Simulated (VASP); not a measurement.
# BaRu (P-6m2) in VASP: reference runs, part 2 of 2

VASP 6.6.1.

**3. Single point, PBE (atoms moved at random, drawn with an rms of 0.05 Å)**

Input file INCAR:

```
ALGO = Normal ; EDIFF = 1E-7
ENCUT = 520 ; GGA = PE
ISIF = 2 ; ISMEAR = -1
LASPH = T ; LCHARG = F
LREAL = F ; LWAVE = F
NBANDS = 19 ; NELM = 100
PREC = Accurate ; SIGMA = 0.05
```

Input file KPOINTS:

```
k-points
0
Gamma
  9 9 6
```

Input file POSCAR:

```
BaRu
1.0
    3.5138400000      0.0000000000      0.0000000000
   -1.7569200000      3.0430700000      0.0000000000
    0.0000000000      0.0000000000      4.6756900000
Ba Ru
1 1
Direct
    0.0047520000      0.0017880000      0.4977640000
    0.6469770000      0.3238140000      0.0116740000
```

Potentials or basis: VASP PAW PBE potentials, release 64 (Ba_sv, Ru_pv).

On the command line:

```bash
> cat potpaw_PBE.64/Ba_sv/POTCAR potpaw_PBE.64/Ru_pv/POTCAR > POTCAR
> mpirun -np 1 vasp_std > vasp.out
```

OUTCAR:

```text
EDIFF = 1E-7
   ENCUT = 520
   GGA = PE
   ISIF = 2
   ISMEAR = -1
   LASPH = T
   LREAL = F
   NELM = 100
   PREC = Accurate

 ion  position               nearest neighbor table
   1  0.005  0.002  0.498-   2 3.00   2 3.07   2 3.07   2 3.10   2 3.17   2 3.17
   2  0.647  0.324  0.012-   1 3.00   1 3.07   1 3.07   1 3.10   1 3.17   1 3.17

  LATTYP: Found a hexagonal cell.
 ALAT       =     3.5138400000
 C/A-ratio  =     1.3306496596

  Lattice vectors:

 A1 = (   3.5138400000,   0.0000000000,   0.0000000000)
 A2 = (  -1.7569200000,   3.0430700000,   0.0000000000)
 A3 = (   0.0000000000,   0.0000000000,   4.6756900000)

Analysis of symmetry for initial positions (statically):
=====================================================================
 Subroutine PRICEL returns:
 Original cell was already a primitive cell.

 Routine SETGRP: Setting up the symmetry group for a
 hexagonal supercell.

 Subroutine GETGRP returns: Found  1 space group operations
 (whereof  1 operations were pure point group operations)
 out of a pool of 24 trial point group operations.

The static configuration has the point symmetry C_1 .

Analysis of symmetry for dynamics (positions and initial velocities):
=====================================================================
 Subroutine PRICEL returns:
 Original cell was already a primitive cell.

 Routine SETGRP: Setting up the symmetry group for a
 hexagonal supercell.

 Subroutine GETGRP returns: Found  1 space group operations
 (whereof  1 operations were pure point group operations)
 out of a pool of 24 trial point group operations.

The dynamic configuration has the point symmetry C_1 .

 Subroutine INISYM returns: Found  1 space group operations
 (whereof  1 operations are pure point group operations),
 and found     1 'primitive' translations
[... 95 lines left out ...]
   EDIFF  = 0.1E-06   stopping-criterion for ELM
   LREAL  =      F    real-space projection
[... 7 lines left out ...]
   TEBEG  =    0.0;   TEEND  =   0.0 temperature during run
   PSTRESS=    0.0 pullay stress
   NELECT =      24.0000    total number of electrons
   NUPDOWN=      -1.0000    fix difference up-down
   EMIN   =  10.00;   EMAX   =-10.00  energy-range for DOS
   EFERMI =   0.00;   METHOD = LEGACY
   ISMEAR =    -1;   SIGMA  =   0.05  broadening in eV -4-tet -1-fermi 0-gaus
   EFERMI_NEDOS =   21; number of points for ismear=-14 and -15
   IALGO  =     38    algorithm
   IMIX   =      4    mixing-type and parameters
     AMIX     =   0.40;   BMIX     =  1.00
     AMIX_MAG =   1.60;   BMIX_MAG =  1.00
  volume/ion in A,a.u.               =      25.00       168.70
  Fermi-wavevector in a.u.,A,eV,Ry     =   1.281835  2.422316 22.355736  1.643100
  Thomas-Fermi vector in A             =   2.414181
   LORBIT       =      0    0 simple, 1 ext, 2 COOP (PROOUT), +10 PAW based schemes
   GGA     = PE    functional components
   LHFCALC =     F    Hartree Fock is set to
   AEXX    =    0.0000 exact exchange contribution
   IVDW    =     0    specifies the selected vdW correction
   LEPSILON=     F    determine dielectric tensor
   LRPA    =     F    only Hartree local field effects (RPA)
 non-spin polarized calculation
  energy-cutoff  :      520.00
  volume of cell :       50.00
 maximum number of plane-waves:      1386
 NGX is ok and might be reduce to    28
   NGX = 13   NGY = 13   NGZ = 17

 number of electron      24.0000002 magnetization

 Free energy of the ion-electron system (eV)
  ---------------------------------------------------
  ext. energy  EPLUGINS =         0.00000000
  ---------------------------------------------------
  free energy    TOTEN  =        -8.64359722 eV

  energy without entropy =       -8.62000241  energy(sigma->0) =       -8.63179982

 E-fermi :   5.3728     XC(G=0): -10.7591

 val. band max:        5.3662205674   @ k =   0.3333   0.0000   0.5000
 cond. band min:       5.3729449722   @ k =   0.0000   0.3333   0.5000
 fundamental gap:      0.0067244048
 Fermi energy:         5.3728494298

 k-point     1 :       0.0000    0.0000    0.0000
  band No.  band energies     occupation
      1     -36.0697      2.00000
      2     -36.0656      2.00000
      3     -35.8496      2.00000
      4     -22.2239      2.00000
      5      -7.3960      2.00000
      6      -6.2256      2.00000
[... 505 lines left out ...]
      6      -7.0451      2.00000
[... 11 lines left out ...]
     18      12.4253      0.00000
     19      14.0317      0.00000

 [... further k-points ...]
[... 5 lines left out ...]
  --------------------------------------------------------------------------------------
  -------------------------------------------------------------------------------------
  Total        0.7547351      0.6333053      1.0659358      0.1181497      0.0123751      0.0234656
  in kB       24.1860799     20.2947681     34.1587507      3.7862012      0.3965713      0.7519721
  external PRESSURE =      26.2131996 kB  Pullay stress =       0.0000000 kB

 VOLUME and BASIS-vectors are now :
 -----------------------------------------------------------------------------
  energy-cutoff  :      520.00
  volume of cell :       50.00
      direct lattice vectors                 reciprocal lattice vectors
     3.513840000  0.000000000  0.000000000     0.284588940  0.164307755  0.000000000
    -1.756920000  3.043070000  0.000000000     0.000000000  0.328615510  0.000000000
     0.000000000  0.000000000  4.675690000     0.000000000  0.000000000  0.213872177

 POSITION                                       TOTAL-FORCE (eV/Angst)
 -----------------------------------------------------------------------------------
      0.01356      0.00544      2.32739         0.034863      0.017832      0.239829
      1.70446      0.98539      0.05458        -0.034863     -0.017832     -0.239829
 -----------------------------------------------------------------------------------
    total drift:                               -0.000188     -0.000152     -0.000001

  FREE ENERGIE OF THE ION-ELECTRON SYSTEM (eV)
  ---------------------------------------------------
  free  energy   TOTEN  =        -8.6435972238 eV

  energy  without entropy=       -8.6200024072  energy(sigma->0) =       -8.63179982
```

OSZICAR:

```text
N       E                     dE             d eps       ncg     rms          rms(c)
DAV:   1     0.198790584229E+03    0.19879E+03   -0.13549E+04  9280   0.122E+03
DAV:   2    -0.623266856297E+00   -0.19941E+03   -0.19489E+03 10454   0.324E+02
DAV:   3    -0.883383213939E+01   -0.82106E+01   -0.80917E+01 11700   0.627E+01
DAV:   4    -0.916882493598E+01   -0.33499E+00   -0.33467E+00 12137   0.834E+00
DAV:   5    -0.917283308426E+01   -0.40081E-02   -0.40079E-02 11717   0.844E-01    0.997E+00
DAV:   6    -0.915250651998E+01    0.20327E-01   -0.87997E+00 10160   0.134E+01    0.536E+00
DAV:   7    -0.867990203360E+01    0.47260E+00   -0.35469E+00 10077   0.874E+00    0.397E+00
DAV:   8    -0.864598437552E+01    0.33918E-01   -0.21128E-01 10675   0.292E+00    0.505E-01
DAV:   9    -0.864344198545E+01    0.25424E-02   -0.20324E-02  9949   0.782E-01    0.301E-01
DAV:  10    -0.864354233033E+01   -0.10034E-03   -0.82845E-04 10771   0.175E-01    0.111E-01
DAV:  11    -0.864359213140E+01   -0.49801E-04   -0.12890E-04 10680   0.676E-02    0.232E-02
DAV:  12    -0.864359738576E+01   -0.52544E-05   -0.14308E-05 10207   0.263E-02    0.464E-03
DAV:  13    -0.864359758172E+01   -0.19597E-06   -0.12953E-06 10360   0.835E-03    0.216E-03
DAV:  14    -0.864359726485E+01    0.31687E-06   -0.11490E-07  8351   0.193E-03    0.917E-04
DAV:  15    -0.864359722379E+01    0.41061E-07   -0.24504E-08  5047   0.901E-04
   1 F= -.86435972E+01 E0= -.86317998E+01  d E =-.235948E-01
```

Run time: 80 s. Hardware: 1 thread of Intel Xeon 6975P-C (Granite Rapids), shared host; peak memory 0.36 GiB.

What came out:

| Item | Value |
| --- | --- |
| Free energy | -8.6436 eV |
| Pressure | 2.6 GPa |
| Largest force | 0.243 eV/Å |
| Band gap on the k mesh | none (metal or under the smearing width) |

Forces on the atoms (eV/Å):
```
Ba   0.035  0.018  0.240
Ru  -0.035 -0.018 -0.240
```

Stress tensor (GPa, compression positive):
```
2.42 0.38 0.08
0.38 2.03 0.04
0.08 0.04 3.42
```
